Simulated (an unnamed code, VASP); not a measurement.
# SrO in two plane-wave programs, part 2 of 2

Aim: how closely do two programs agree when they are given the same cell, functional and k mesh? The cell is taken from a series of runs on this material, whose earlier steps may have relaxed, scaled, displaced or heated it; both programs get it as it stands.

VASP 6.6.1 and the unnamed code.

So far. Step 2 (VASP: single point, HSE06): The run ends at a pressure of 6.93 GPa.

## (3) the unnamed code: single point, HSE06

Level of this step: the unnamed code beside VASP: Kohn-Sham DFT, plane waves, HSE06 (unnamed code).

The unnamed code runs on its PAW soft_1 files.

The same cell, functional, mesh and smearing now go to the unnamed code.

Contents of input.yaml:

```yaml
crystal:
  lattice:
    - [0.0, 2.5266548022, 2.5266548022]
    - [2.5266548022, 0.0, 2.5266548022]
    - [2.5266548022, 2.5266548022, 0.0]
  atoms:
    - { symbol: Sr, position: [0.0, 0.0, 0.0] }
    - { symbol: O, position: [0.5, 0.5, 0.5] }
kpoints:
  mp_grid: { grid: [6, 6, 6] }
scf:
  occupations: { method: fermi_dirac, width: 0.02 }
hamiltonian:
  xc: hse06
  pseudopotentials: { kind: paw, paw: { folder: soft_1 } }
basis:
  ecutwfc: 600
output:
  forces: true
  stress: true
```

Run with:

```bash
$ dft run input.yaml --threads 8 --pin off --max-ram 18432MiB --backend cpu --events-out ev --progress --plain --runs-dir out
```

Numbers of over 12 decimals in the logs are rounded to 6 here.

Log:

```text
Warning: output.stress: scf.convergence.dr2_threshold = 1e-7 eV (the SCF's general default) is looser than the 2e-10 eV advised for a printed stress (1e-10 eV for each atom of the cell: 2). What an SCF threshold leaves in a stress goes as its square root, and in the free energy as the threshold itself, and one threshold admits the most on a small cell: [figures from the program's tests cut] Set scf.convergence.dr2_threshold to 2e-10 eV or tighter. The threshold is an SCF's pass mark: one that does not reach it within its budget of iterations ends unconverged, or closes short of it on a stop that the run arms, and scf.convergence.dr2_threshold's page says what that costs each kind of run
Warning: output.stress: scf.exx.energy_threshold = 1e-6 eV is looser than the 2e-8 eV advised for a stress under a hybrid functional (1e-8 eV for each atom of the cell: 2). Every SCF of the exchange loop can meet its threshold on dr2 while the loop round them stops early: no threshold on dr2 bounds what that leaves in the stress. Set scf.exx.energy_threshold to 2e-8 eV or tighter. The threshold is the loop's pass mark: a loop that does not reach it within its budget of cycles ends unconverged, and scf.exx.energy_threshold's page has the law
Engine: dft, aarch64-unknown-linux-gnu
Pseudopotentials: kind: paw
Pseudopotential: Sr, paw, valence charge 10, recommended cutoff 420 eV (normal), soft_1/Sr.paw
Pseudopotential: O, paw, valence charge 6, recommended cutoff 420 eV (normal), soft_1/O.paw
Functional definition: HSE06
  parameter a = 0.25
  parameter omega = 0.11/bohr
  exchange = pbe_x - a*pbe_x_sr(omega) + a*exact_x_sr(omega)
  correlation = pbe_c
Crystal: 2 atoms, lattice volume = 32.260 Å³
Basis set: ecut = 600 eV, 1067 PW (Γ), exchange–correlation on 60×60×60 points (8 copies of the dense FFT grid, shifted against one another)
Bands: 12, of which v1, the nominal top of the filled ones, is band 8 counted from 1 (7 counted from 0)
Symmetry: 48 space group operations
Space group: Fm-3m (ITA 225), of the structure as read, at distance tolerance 3.2e-5 Å
k-points: 16 of 216
Non-local potential: Sr, projectors of the file, l = 0: 3, l = 1: 2, l = 2: 2
Non-local potential: O, projectors of the file, l = 0: 2, l = 1: 2, l = 2: 1
PAW form: soft (Blöchl's): semilocal exchange-correlation on the pseudo side does not see the compensation charge
PAW frozen core: Sr, regenerated for the run's functional, and the local potential with it (the file was generated under x = pbe(κ = 0.804, μ = 0.219515), c = pbe(β = 0.066725))
PAW frozen core: O, regenerated for the run's functional, and the local potential with it (the file was generated under x = pbe(κ = 0.804, μ = 0.219515), c = pbe(β = 0.066725))
PAW one-centre angular grid: Sr, 110 points (default); XC on 64 Gauss nodes
PAW one-centre angular grid: O, 110 points (default); XC on 96 Gauss nodes
Initial density: superposition of atomic densities (chi_scale 0.1, normalization cell, long waves kept (reshape's long-wave potential 0.00 eV rms))
Initial wavefunctions: pseudopotential atomic-orbital guess
Functional: x = pbe(κ = 0.804, μ = 0.219515), c = pbe(β = 0.066725), warm-up for x = pbe(κ = 0.804, μ = 0.219515) + 0.25 (exact − pbe) at short range (hse, ω = 0.207870 Å⁻¹), c = pbe(β = 0.066725); HSE06 as pw.x's `hse` composes it (authors' and Libxc's form: `xc: wpbeh`)
SCF iter   1: F=—  HF=-4114.869591 eV  |F-HF|=—  |Δ(HF+E_count)|=         —  Δρ=8.12e-2  dr2=1.76e0  ethr=1.00e-1  ⟨swp⟩=6.1  Hψ=704  notcnv=0
preconditioner: auto → none  [insulator: Δε(μ)=2.102 eV  Ē_g=16.275 eV  σ=0.020 eV  W_gap=1.00  n_scr=8 (ndim 8)  ℏωp=24.5 eV  f_vac=0.000  D(μ)=0.00/eV (n_scr^D=0)]
iter 2 solved again at ethr=4.91e-4 eV; its pass at ethr=1.10e-2 eV (dr2=7.85e-2 eV) is discarded
SCF iter   2: F=—  HF=-4114.543512 eV  |F-HF|=—  |Δ(HF+E_count)|=   3.26e-1  Δρ=1.62e-2  dr2=7.59e-2  ethr=4.91e-4  ⟨swp⟩=4.8  Hψ=957  notcnv=0  defer=11
SCF iter   3: F=—  HF=-4114.577146 eV  |F-HF|=—  |Δ(HF+E_count)|=   3.36e-2  Δρ=6.80e-3  dr2=1.35e-2  ethr=4.74e-4  ⟨swp⟩=3.3  Hψ=428  notcnv=0  defer=6
SCF iter   4: F=—  HF=-4114.587533 eV  |F-HF|=—  |Δ(HF+E_count)|=   1.04e-2  Δρ=1.76e-3  dr2=1.29e-3  ethr=8.46e-5  ⟨swp⟩=4.1  Hψ=490  notcnv=0  defer=5
SCF iter   5: F=-4114.587700 eV  HF=-4114.587720 eV  |F-HF|=1.97e-5  |Δ(HF+E_count)|=   1.86e-4  Δρ=3.14e-4  dr2=4.37e-5  ethr=8.06e-6  ⟨swp⟩=3.8  Hψ=504  notcnv=0  defer=7
SCF 1 stopped early in 5 iterations: F = -4114.587700 eV  dr2 = 4.37e-5
  greatest PAW one-centre occupation: 0.987 electrons in one spin orbital (limit 2), on the Sr atom at site 0 (counted from 0), in its partial waves of l = 0
Initial density: handed on by an earlier stage of this run
Initial wavefunctions: those handed on with the density
Functional: x = pbe(κ = 0.804, μ = 0.219515) + 0.25 (exact − pbe) at short range (hse, ω = 0.207870 Å⁻¹), c = pbe(β = 0.066725); HSE06 as pw.x's `hse` composes it (authors' and Libxc's form: `xc: wpbeh`)
Exchange kernel: α = 0.2500, screened, ω = 0.2079 Å⁻¹, Wigner–Seitz truncation, v(0) = 1045.6050 eV·Å³, q-mesh 6×6×6, nearest image of the exchange supercell L = 21.44 Å, pair-density grid 18×18×18, without the augmentation charges, whose exchange is taken in its separable form by FFT convolution over the k-point mesh (sized by the pseudopotential files, 24×24×24 at the most), smooth part of the exact exchange by density-matrix convolution
Frozen-core exchange: fock
SCF iter   1: F=—  HF=-4116.970906 eV  |F-HF|=—  |Δ(HF+E_count)|=         —  Δρ=8.15e-3  dr2=3.41e-2  ethr=2.73e-6  ⟨swp⟩=6.4  Hψ=939  notcnv=0
preconditioner: auto → none  [insulator: Δε(μ)=4.933 eV  Ē_g=18.706 eV  σ=0.020 eV  W_gap=1.00  n_scr=8 (ndim 8)  ℏωp=24.5 eV  f_vac=0.000  D(μ)=0.00/eV (n_scr^D=0)]
SCF iter   2: F=—  HF=-4116.961258 eV  |F-HF|=—  |Δ(HF+E_count)|=   9.65e-3  Δρ=3.67e-3  dr2=2.44e-3  ethr=2.73e-6  ⟨swp⟩=5.0  Hψ=737  notcnv=0
SCF iter   3: F=—  HF=-4116.965779 eV  |F-HF|=—  |Δ(HF+E_count)|=   4.52e-3  Δρ=1.34e-3  dr2=3.53e-4  ethr=2.73e-6  ⟨swp⟩=4.2  Hψ=592  notcnv=0  defer=1
SCF iter   4: F=-4116.965686 eV  HF=-4116.965688 eV  |F-HF|=2.13e-6  |Δ(HF+E_count)|=   9.02e-5  Δρ=1.64e-4  dr2=5.19e-6  ethr=1.91e-6  ⟨swp⟩=3.2  Hψ=394  notcnv=0
SCF 2 stopped early in 4 iterations: F = -4116.965686 eV  dr2 = 5.19e-6
  greatest PAW one-centre occupation: 0.988 electrons in one spin orbital (limit 2), on the Sr atom at site 0 (counted from 0), in its partial waves of l = 0
hybrid outer 1: dexx = +5.485e-3 eV, tail = 1.79e-5 eV
Exchange kernel: α = 0.2500, screened, ω = 0.2079 Å⁻¹, Wigner–Seitz truncation, v(0) = 1045.6050 eV·Å³, q-mesh 6×6×6, nearest image of the exchange supercell L = 21.44 Å, pair-density grid 18×18×18, without the augmentation charges, whose exchange is taken in its separable form by FFT convolution over the k-point mesh (sized by the pseudopotential files, 24×24×24 at the most), smooth part of the exact exchange by density-matrix convolution
Frozen-core exchange: fock
SCF iter   1: F=—  HF=-4116.965719 eV  |F-HF|=—  |Δ(HF+E_count)|=         —  Δρ=7.65e-5  dr2=1.03e-6  ethr=5.59e-7  ⟨swp⟩=4.4  Hψ=471  notcnv=0
preconditioner: auto → none  [insulator: Δε(μ)=4.779 eV  Ē_g=18.663 eV  σ=0.020 eV  W_gap=1.00  n_scr=8 (ndim 8)  ℏωp=24.5 eV  f_vac=0.000  D(μ)=0.00/eV (n_scr^D=0)]
SCF iter   2: F=—  HF=-4116.965719 eV  |F-HF|=—  |Δ(HF+E_count)|=   3.44e-7  Δρ=4.19e-5  dr2=5.61e-7  ethr=6.11e-9  ⟨swp⟩=4.1  Hψ=464  notcnv=0
SCF iter   3: F=—  HF=-4116.965719 eV  |F-HF|=—  |Δ(HF+E_count)|=   1.05e-7  Δρ=2.16e-5  dr2=2.12e-7  ethr=3.19e-9  ⟨swp⟩=3.9  Hψ=390  notcnv=0
SCF iter   4: F=—  HF=-4116.965719 eV  |F-HF|=—  |Δ(HF+E_count)|=   3.23e-8  Δρ=1.12e-5  dr2=7.81e-8  ethr=1.01e-9  ⟨swp⟩=2.0  Hψ=320  notcnv=0
SCF iter   5: F=—  HF=-4116.965719 eV  |F-HF|=—  |Δ(HF+E_count)|=   4.86e-7  Δρ=1.08e-5  dr2=1.89e-8  ethr=2.83e-10  ⟨swp⟩=4.3  Hψ=542  notcnv=0  defer=1
SCF iter   6: F=-4116.965719 eV  HF=-4116.965719 eV  |F-HF|=1.86e-9  |Δ(HF+E_count)|=   4.65e-9  Δρ=3.21e-6  dr2=3.39e-9  ethr=1.15e-10  ⟨swp⟩=2.1  Hψ=351  notcnv=0
SCF 3 converged in 6 iterations: F = -4116.965719 eV  dr2 = 3.39e-9
  Residual-converged pass: ⟨swp⟩=4.0  Hψ=477  notcnv=0  max |occ|·‖R‖ = 2.3e-6 eV (tolerance 2.4e-6 eV)  dr2=2.79e-9  dr2_onsite=1.42e-10  max |Δocc| = 0.0e0
hybrid outer 2: dexx = +6.075e-7 eV, tail = 9.74e-9 eV, Δε = 1.37e-3 eV (about 3.68e-5 eV left of the loop's levels)
hybrid SCF converged: 2 outer / 10 inner (+5 warm-up), last move |dexx| = 6.07e-7 eV, tail = 9.74e-9 eV
Stability not checked: this state was not tested for a lower state beside it, because the functional holds exact exchange (a hybrid, or Hartree-Fock), whose exchange loop this test does not read (fock_operator; see scf.lower_state_search)
Free energy (F): -4116.965719 eV
Frozen-core exchange: fock
Harris-Foulkes:  -4116.965719 eV  (|F-HF|=1.86e-9)
Internal energy: -4116.965719 eV  (E = F + TS)
E sigma→0 (E₀):  -4116.965719 eV
Fermi energy:    9.854089 eV
--- Per-component energies (eV) ---
  E_band       = -74.808648
  E_kinetic    = 407.465423
  E_local      = -855.552308  (includes V_loc(G=0)·N_el)
  E_nonlocal   = 283.927798
  E_hartree    = 227.417976
  E_xc         = -199.816781
  E_vxc        = -200.087321  (∫ρ·V_xc dr)
  E_exx        = -43.139315  (= α·E_x^exact, valence–valence)
  E_paw        = -2862.150117  (= ΣΔE_a)
  E_vpaw       = -79.120232  (= ΣTr[D̂ρ^β])
  E_aug_tail   = 0.000185  (compensation charges beyond the density's cutoff)
  E_ewald      = -1074.719911
  E_core_change = -0.398679  (= ΣΔE_core)
  E_smearing   = -0.000000  (= −TS)
  E_closure    = 0.000009  (closes the sum)
  Σ components = -4116.965719   (vs F -4116.965719, Δ=0.00e0)
--- Forces (eV/Å), atoms counted from 1 ---
  atom   1  Sr    -0.00000000     0.00000000     0.00000000
  atom   2  O      0.00000000    -0.00000000     0.00000000
  max |Σ_I F_I| component: 9.53e-30 eV/Å
--- Stress (GPa, compression-positive) ---
        6.217664      -0.000000       0.000000
        0.000000       6.217664       0.000000
        0.000000      -0.000000       6.217664
  P = ⅓ Tr σ = 6.2177 GPa (62.177 kbar)
--- Band table (eV; the first three rows and the last of 16) ---
  k-point 0: bands = ["-26.5416", "-9.1289", "-6.8378", "-6.8378", "-6.8378", "7.4622", "7.4622", "7.4622", "13.3811"]
  k-point 1: bands = ["-26.4951", "-9.5783", "-6.8594", "-6.8594", "-6.4912", "6.7225", "7.0968", "7.0968", "14.5890"]
  k-point 2: bands = ["-26.4001", "-10.2639", "-6.9017", "-6.9017", "-6.0126", "5.5956", "6.4621", "6.4621", "15.5218"]
  k-point 15: bands = ["-26.2963", "-9.5924", "-7.8750", "-7.5001", "-6.6019", "6.4883", "7.0871", "7.1905", "13.7573"]
  guard bands above this table: 3 of the run's 12 bands. The solve was not asked for them (output.publish_guard_bands: true or output.eigenvalues: true publishes all)
```

Together with a second run for the bands (not shown), it took 2 min on 8 threads of Arm Neoverse V1, shared host.

The run ends at a pressure of 6.22 GPa.

## (4) Side by side

Known differences besides the potentials themselves: exact exchange at q = 0 is treated differently, which shows on coarse meshes; VASP keeps PBE cores, the unnamed code makes them for the functional; the cutoff is 600 eV in the unnamed code and 520 eV in VASP; VASP takes a coarser grid for exact exchange (PRECFOCK = Fast). Total energies have different zeros and are not compared.

Both answers:

```tsv
quantity	unnamed code	VASP	difference
pressure (GPa)	6.22	6.93	-0.71
gap on the k mesh (eV)	4.779	4.720	+0.059
```

A gap on the mesh is an upper bound, since the band edges may lie between its points.

## (5) What came out

| Property | Result |
| --- | --- |
| difference in gap on the k mesh (single point, HSE06) | 0.059 eV |
| difference in pressure (single point, HSE06) | -0.71 GPa |

The difference in gap on the k mesh is 0.059 eV (single point, HSE06), within the 0.08 eV picked in this series as the mark of a large difference. Such differences can come from data sets, numerical settings and the points named under the comparisons, not from the functional's error against experiment.

[Lines on the potential files, build, host, timing and source positions are cut from VASP's logs without a mark.]

[Logs are printed without paths, hosts, clocks, repeated set-up lines and the standing remarks that a program may print on its own settings, such as how far it seeks lower states.]

[Hosts, paths, dates, database ids (printed as entryN), source tags and the programs' standing remarks are cut or masked in the printed files.]

[VASP runs that did not converge can be left out without a line of their own.]
